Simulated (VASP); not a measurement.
Write the native input for VASP 6.6.1 that does the following.

```yaml
Task: single point
Functional: r2SCAN
Potentials_or_basis: VASP PAW PBE potentials, release 64 (Be, Cd, O)
Cutoff: 520 eV
k_mesh: 6 × 6 × 4
Occupations: gaussian, width 0.03 eV
Spin: no spin polarisation
Further_INCAR_settings: ALGO = Normal; EDIFF = 1e-06; NBANDS = 51
```

The structure of BeCdO2 lies in POSCAR:

```
BeCdO2                                  
1.0
    5.0790779144      0.0000000000      0.0000000000
   -2.5395389573      4.3986104977      0.0000000000
    0.0000000000      0.0000000000      5.7252748737
  Be              Cd              O             
     3     3     6
Direct
     0.4347804090672958    0.0000000000000000    0.8333333300000021
     0.5652195909327041    0.5652195909327041    0.5000000000000000
     0.0000000000000000    0.4347804090672958    0.1666666699999979
     0.6645451344981399    0.6645451344981399    0.0000000000000000
     0.3354548655018601    0.0000000000000000    0.3333333300000021
     0.0000000000000000    0.3354548655018601    0.6666666699999979
     0.4207508269373360    0.2898049362482008    0.7156714396264476
     0.1309458906891423    0.7101950637517992    0.9509952203735494
     0.8690541093108578    0.5792491730626640    0.3823381096264526
     0.5792491730626640    0.8690541093108578    0.6176618903735474
     0.2898049362482008    0.4207508269373360    0.2843285603735524
     0.7101950637517992    0.1309458906891423    0.0490047796264505
```

The cell was built by a generator and needn't be a form met in nature.

One way to write it, as run:

INCAR

```
  PREC = Accurate
  ENCUT = 520
  EDIFF = 1E-6
  ISMEAR = 0
  SIGMA = 0.03
  LREAL = False
  LASPH = True
  NELM = 150
  ALGO = Normal
  ISIF = 2
  LWAVE = False
  LCHARG = False
  METAGGA = R2SCAN
  LMIXTAU = True
  NBANDS = 51
  KPAR = 4
```

KPOINTS

```
regular mesh
0
Gamma
  6 6 4
```

Potentials or basis: VASP PAW PBE potentials, release 64 (Be, Cd, O).

The run is started by

```console
$ cat potpaw_PBE.64/Be/POTCAR potpaw_PBE.64/Cd/POTCAR potpaw_PBE.64/O/POTCAR > POTCAR
$ mpirun -np 4 vasp_std > vasp.out
```

It gave:

| Property | Result |
| --- | --- |
| Pressure | -4.6 GPa |
| Largest force | 0.086 eV/Å |
| Band gap on the k mesh | 1.92 eV, indirect (least direct gap 1.93 eV) |

Caveat: the PAW data sets were made with another functional, which shifts forces and pressure a little.

It took 2.5 min on 4 MPI ranks on Intel(R) Xeon(R) Platinum 8559C (Emerald Rapids) (shared host), peak memory 0.37 GiB a rank.
